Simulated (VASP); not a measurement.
Data:

```
Al16S
1.0
    5.70744     0.00000     0.00000
    0.00000     5.70744     0.00000
    0.00000     0.00000    20.00445
Al S
16 1
Direct
  0.25000   0.25000   0.34869
  0.75000   0.25000   0.34869
  0.25000   0.75000   0.34869
  0.75000   0.75000   0.34869
  0.00000   0.00000   0.44956
  0.50000   0.00000   0.44956
  0.00000   0.50000   0.44956
  0.50000   0.50000   0.44956
  0.25000   0.25000   0.55044
  0.75000   0.25000   0.55044
  0.25000   0.75000   0.55044
  0.75000   0.75000   0.55044
  0.00000   0.00000   0.65131
  0.50000   0.00000   0.65131
  0.00000   0.50000   0.65131
  0.50000   0.50000   0.65131
  0.00000   0.00000   0.76389
```

Level of theory: PBE GGA, VASP's PBE PAW potentials (set 64) (plane waves; VASP). Run with PREC = Normal, EDIFF = 1E-5, 400 eV cut-off, 5×5×1 Γ-centred mesh, first-order Methfessel-Paxton smearing of 0.10 eV, potentials Al S.

Question: The ions are relaxed. Predict the relaxed structure.

Answer: 
```
Al16S
1.0
    5.70744     0.00000     0.00000
    0.00000     5.70744     0.00000
    0.00000     0.00000    20.00445
Al S
16 1
Direct
  0.24439   0.24439   0.34375
  0.75561   0.24439   0.34375
  0.24439   0.75561   0.34375
  0.75561   0.75561   0.34375
  0.00000   0.00000   0.45045
  0.50000   0.00000   0.44853
  0.00000   0.50000   0.44853
  0.50000   0.50000   0.44296
  0.25728   0.25728   0.55308
  0.74272   0.25728   0.55308
  0.25728   0.74272   0.55308
  0.74272   0.74272   0.55308
  0.00000   0.00000   0.63608
  0.50000   0.00000   0.67331
  0.00000   0.50000   0.67331
  0.50000   0.50000   0.66000
  0.00000   0.00000   0.74341
```

Question: How much energy does the relaxation gain?

Answer: The energy (σ→0) changes by -33.4 meV/atom, in 19 ionic steps.

The cell is a thin slab with vacuum, built from Al (fcc): (100) face, S adsorbed.
